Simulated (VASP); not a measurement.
A convergence study with VASP on P (space group P1): a few settings are varied, all else stays as given below, so the limit is that of these other settings. The cell's lengths are 1 % over those of the tabulated start and the atoms are displaced from their symmetric sites, so it is off equilibrium.

```yaml
crystal:
  lattice:
    - [1.67155, -5.29240, 0.00000]
    - [1.67155, 5.29240, 0.00000]
    - [0.00000, 0.00000, 4.42380]
  atoms:
    - { symbol: P, position: [0.09898, 0.89867, 0.91784] }
    - { symbol: P, position: [0.39616, 0.60133, 0.41118] }
    - { symbol: P, position: [0.59473, 0.38986, 0.58512] }
    - { symbol: P, position: [0.92826, 0.12827, 0.08587] }
```

Calculation: PBE GGA, VASP's PBE PAW potentials (set 64) (plane waves; VASP). The last row used: ADDGRID = .TRUE., 500 eV cut-off, 8×8×6 Γ-centred mesh, Gaussian smearing of 0.050 eV, potentials P.

Gaps are read on the run's mesh, which can miss a band edge.

```csv
setting,E (eV/atom),pressure (GPa),largest force (eV/Å),gap on the mesh (eV),plane waves
"ADDGRID = unset, ENCUT = 200, PREC = Low",-5.3063,-0.60,1.394,0.240,524
"ADDGRID = unset, ENCUT = 200, PREC = Normal",-5.3061,-0.59,1.388,0.239,524
"ADDGRID = .TRUE., ENCUT = 200, PREC = Normal",-5.3062,-0.59,1.388,0.239,524
"ADDGRID = unset, ENCUT = 200, PREC = Accurate",-5.3059,-0.59,1.389,0.239,524
"ADDGRID = .TRUE., ENCUT = 200, PREC = Accurate",-5.3059,-0.59,1.389,0.239,524
"ADDGRID = unset, ENCUT = 300, PREC = Low",-5.3454,0.83,1.377,0.237,945
"ADDGRID = unset, ENCUT = 300, PREC = Normal",-5.3453,0.84,1.372,0.237,945
"ADDGRID = .TRUE., ENCUT = 300, PREC = Normal",-5.3453,0.84,1.372,0.237,945
"ADDGRID = unset, ENCUT = 300, PREC = Accurate",-5.3453,0.83,1.372,0.237,945
"ADDGRID = .TRUE., ENCUT = 300, PREC = Accurate",-5.3453,0.83,1.372,0.237,945
"ADDGRID = unset, ENCUT = 400, PREC = Low",-5.3492,1.04,1.366,0.236,1454
"ADDGRID = unset, ENCUT = 400, PREC = Normal",-5.3492,1.04,1.367,0.236,1454
"ADDGRID = .TRUE., ENCUT = 400, PREC = Normal",-5.3492,1.04,1.367,0.236,1454
"ADDGRID = unset, ENCUT = 400, PREC = Accurate",-5.3492,1.04,1.367,0.236,1454
"ADDGRID = .TRUE., ENCUT = 400, PREC = Accurate",-5.3492,1.04,1.367,0.236,1454
"ADDGRID = unset, ENCUT = 500, PREC = Low",-5.3492,1.01,1.366,0.237,2008
"ADDGRID = unset, ENCUT = 500, PREC = Normal",-5.3493,1.01,1.367,0.236,2008
"ADDGRID = .TRUE., ENCUT = 500, PREC = Normal",-5.3493,1.01,1.367,0.236,2008
"ADDGRID = unset, ENCUT = 500, PREC = Accurate",-5.3493,1.01,1.367,0.236,2008
"ADDGRID = .TRUE., ENCUT = 500, PREC = Accurate",-5.3493,1.01,1.367,0.236,2008
```

Left out are rungs that failed or repeat a setting and relaxations that didn't move; long series are thinned to 24 rows.

The structure was generated: it is that of black phosphorus, strained and with its atoms displaced. The cell was not relaxed at this level, it is distorted from the ideal structure.
